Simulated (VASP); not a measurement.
Input:

```
CELL_PARAMETERS angstrom
      0.00000     2.53373     2.53373
      2.53373     0.00000     2.53373
      2.53373     2.53373     0.00000
ATOMIC_POSITIONS crystal
  Zr 0.00000 0.00000 0.00000
  O  0.25000 0.25000 0.25000
  O  0.75000 0.75000 0.75000
```

Computed with PBEsol GGA, VASP's PBE PAW potentials (set 64) (plane waves; VASP). Run with 650 eV cut-off, 7×7×7 Γ-centred mesh, Gaussian smearing of 0.050 eV, potentials Zr_sv O.

**Question.** Give the elastic stiffness tensor with the ions relaxed (GPa, in the frame of the cell).

**Answer.** 
```tsv
	xx	yy	zz	yz	xz	xy
xx	550	107	107	0.0	0.0	0.0
yy	107	550	107	0.0	0.0	0.0
zz	107	107	550	0.0	0.0	0.0
yz	0.0	0.0	0.0	68.0	0.0	0.0
xz	0.0	0.0	0.0	0.0	68.0	0.0
xy	0.0	0.0	0.0	0.0	0.0	68.0
```

**Question.** Predict the Hill bulk modulus, Hill shear modulus, Young's modulus, Poisson's ratio.

**Answer.** 
```
Quantity             Result
------------------  -------
Hill bulk modulus   255 GPa
Hill shear modulus  112 GPa
Young's modulus     292 GPa
Poisson's ratio       0.309
```

The structure comes from a computed database's ZrO2 entry (Fm-3m); this is zirconia's high-temperature cubic phase, held here by symmetry. Without temperature it is unstable to a tetragonal distortion that doesn't fit in this primitive cell, so the stiffness doesn't show it. It was relaxed first.
